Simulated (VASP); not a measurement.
Calculation: PBEsol GGA, VASP's PBE PAW potentials (set 64) (plane waves; VASP).

Input for VASP

POSCAR:
```
InSb
1.0
  0.0000000000   2.8492631027   2.8492631027
  2.8492631027   0.0000000000   2.8492631027
  2.8492631027   2.8492631027   0.0000000000
In Sb
1 1
Cart
  0.0000000000   0.0000000000   0.0000000000
  1.4246315514   1.4246315514   1.4246315514
```

**INCAR**
```
SYSTEM=InSb
PREC=Accurate; ENCUT=500; LREAL=.False.
LASPH=.True.
EDIFF=1E-6; NELM=100; ALGO=Normal
LMAXMIX=4
ISMEAR=0; SIGMA=0.05
GGA=PS
IBRION=2; NSW=40; ISIF=3
EDIFFG=-0.02; PSTRESS=450
LWAVE=.False.; LCHARG=.False.
```

KPOINTS:
```
Automatic mesh
0
Gamma
8 8 8
0 0 0
```

POTCAR, in this order: In_d Sb (PBE.64 set). Program: vasp_std.

Output of the run:

OSZICAR:
```
       N       E                     dE             d eps       ncg     rms          rms(c)
DAV:   1     0.117839541879E+03    0.11784E+03   -0.82849E+03   759   0.154E+03
DAV:   2     0.149186918917E+01   -0.11635E+03   -0.11367E+03   789   0.336E+02
DAV:   3    -0.559846261297E+01   -0.70903E+01   -0.70531E+01   964   0.895E+01
DAV:   4    -0.577871921940E+01   -0.18026E+00   -0.18019E+00   920   0.155E+01
DAV:   5    -0.578743830046E+01   -0.87191E-02   -0.87189E-02  1057   0.299E+00    0.766E+00
DAV:   6    -0.555190096994E+01    0.23554E+00   -0.26478E-01   996   0.128E+01    0.421E+00
DAV:   7    -0.548186842833E+01    0.70033E-01   -0.16765E-01   961   0.609E+00    0.108E+00
DAV:   8    -0.548000471590E+01    0.18637E-02   -0.15271E-02  1023   0.199E+00    0.612E-01
DAV:   9    -0.548013800272E+01   -0.13329E-03   -0.99664E-04   850   0.268E-01    0.132E-01
DAV:  10    -0.548014215479E+01   -0.41521E-05   -0.73165E-05  1129   0.153E-01    0.635E-02
DAV:  11    -0.548014897139E+01   -0.68166E-05   -0.22216E-05   854   0.714E-02    0.280E-02
DAV:  12    -0.548014934658E+01   -0.37519E-06   -0.75385E-07   572   0.136E-02
   1 F= 0.75134535E+01 E0= 0.75134536E+01  d E =0.751345E+01
```

**OUTCAR**
```
------------------------ aborting loop because EDIFF is reached ----------------------------------------
  FORCE on cell =-STRESS in cart. coord.  units (eV):
  Direction    XX          YY          ZZ          XY          YZ          ZX
  --------------------------------------------------------------------------------------
  Total       13.0067100     13.0067100     13.0067100     -0.0000000      0.0000000     -0.0000000
  in kB      450.4539319    450.4539319    450.4539319     -0.0000000      0.0000000     -0.0000000
  external PRESSURE =       0.4539319 kB  Pullay stress =     450.0000000 kB
  volume of cell :       46.26
      direct lattice vectors                 reciprocal lattice vectors
     0.000000000  2.849263103  2.849263103    -0.175483970  0.175483970  0.175483970
     2.849263103  0.000000000  2.849263103     0.175483970 -0.175483970  0.175483970
     2.849263103  2.849263103  0.000000000     0.175483970  0.175483970 -0.175483970
  FREE ENERGIE OF THE ION-ELECTRON SYSTEM (eV)
  ---------------------------------------------------
  free  energy   TOTEN  =        -5.4801493466 eV

  energy  without entropy=       -5.4801492932  energy(sigma->0) =       -5.48014932
  enthalpy is  TOTEN    =         7.5134535324 eV   P V=       12.9936028790

 reached required accuracy - stopping structural energy minimisation
```
(Selected blocks of OUTCAR.)

The compound is InSb in the zinc blende structure. It was relaxed first under an external pressure of 45 GPa. At this pressure the structure is hypothetical: real InSb leaves zinc blende for denser, metallic phases at far lower pressure, and here symmetry holds the cell in zinc blende.
